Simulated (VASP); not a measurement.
# BeB: single point with PBE

BeB:

```
Be B
1.0
     2.40205    0.00000    0.00000
     0.00000    2.40205    0.00000
     0.00000    0.00000    2.40205
Be B
1 1
Direct
  0.00000 0.00000 0.00000
  0.50000 0.50000 0.50000
```

The cell was built by a generator and needn't be a form met in nature.

The cell isn't the ideal one: species swapped into the MnNi type (Pm-3m, No. 221).

```json
{
  "Program": "VASP 6.6.1",
  "Task": "single point",
  "Functional": "PBE",
  "Potentials or basis": "VASP PAW PBE potentials, release 64 (Be, B)",
  "Cutoff": "520 eV",
  "k mesh": "6 × 6 × 6",
  "Occupations": "gaussian, width 0.1 eV",
  "Spin": "no spin polarisation"
}
```

The pressure is 0.1 GPa and the band gap on the k mesh is none (metal or under the smearing width).

Levels at points of the mesh, in eV from the Fermi level:
| k point | band 1 | band 2 | band 3 | band 4 | band 5 | band 6 |
| --- | --- | --- | --- | --- | --- | --- |
| (0.00, 0.00, 0.00) | -14.67 | 2.80 | 2.80 | 2.80 | 10.93 | 10.93 |
| (0.50, 0.00, 0.00) | -10.46 | -8.68 | 6.73 | 6.73 | 10.89 | 10.89 |
| (0.50, 0.50, 0.00) | -6.33 | -6.33 | -3.73 | 1.40 | 8.76 | 14.17 |
| (0.50, 0.50, 0.50) | -1.25 | -1.25 | -1.25 | 1.23 | 1.23 | 1.23 |

Wall time 2.5 s on 1 thread of Intel(R) Xeon(R) Platinum 8259CL CPU @ 2.50GHz (Skylake/Cascade Lake), on a shared host, peak memory 0.11 GiB.

Caveat: the k mesh is coarse (spacing up to 0.44 Å⁻¹), so the values aren't converged.
